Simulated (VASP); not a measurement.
Calculation: PBE GGA, VASP's PBE PAW potentials (set 64) (plane waves; VASP).

The input files of a VASP run:

**KPOINTS**
```
Automatic mesh
0
Gamma
6 6 6
0 0 0
```

### INCAR
```
SYSTEM = PbSe
PREC = Accurate
ENCUT = 520
EDIFF = 1E-6
NELM = 100
ALGO = Normal
LREAL = .FALSE.
LASPH = .TRUE.
ISMEAR = 0
SIGMA = 0.05
GGA = PE
LMAXMIX = 4
LWAVE = .TRUE.
LCHARG = .FALSE.
```

POSCAR:
```
PbSe
1
    0.0000000000     3.0443446283     3.0443446283
    3.0443446283     0.0000000000     3.0443446283
    3.0443446283     3.0443446283     0.0000000000
Pb Se
1 1
Direct
  0.0000000000   0.0000000000   0.0000000000
  0.5000000000   0.5000000000   0.5000000000
```

POTCAR, in this order: Pb_d Se (PBE.64 set). Program: vasp_std.

Unless said otherwise, spin-orbit coupling is left out, though it shifts the bands of the heavy elements here.

Task: What does the run give for the energy per atom (σ→0), pressure, band gap (on the k-mesh)?

Result: 
| Quantity | Value |
|---|---|
| energy per atom (σ→0) | -4.082 eV/atom |
| band gap (on the k-mesh) | 0.24 eV |
| pressure | 3.31 GPa |

**OSZICAR**
```
...
DAV:   6    -0.816688754285E+01    0.27411E+00   -0.72308E-01   656   0.692E+00    0.162E+00
DAV:   7    -0.816187800882E+01    0.50095E-02   -0.12181E-01   508   0.199E+00    0.866E-01
DAV:   8    -0.816509125909E+01   -0.32133E-02   -0.12600E-02   514   0.150E+00    0.141E-01
DAV:   9    -0.816475938353E+01    0.33188E-03   -0.23350E-03   674   0.584E-01    0.499E-02
DAV:  10    -0.816482317771E+01   -0.63794E-04   -0.19328E-04   472   0.103E-01    0.193E-02
DAV:  11    -0.816482785028E+01   -0.46726E-05   -0.76672E-05   562   0.103E-01    0.644E-03
DAV:  12    -0.816482804680E+01   -0.19652E-06   -0.46361E-06   544   0.180E-02
   1 F= -.81648280E+01 E0= -.81648262E+01  d E =-.368134E-05
```

The compound is PbSe in the rock salt structure. The cell was held fixed in this run and is smaller than PBE's own equilibrium cell, hence the positive pressure.
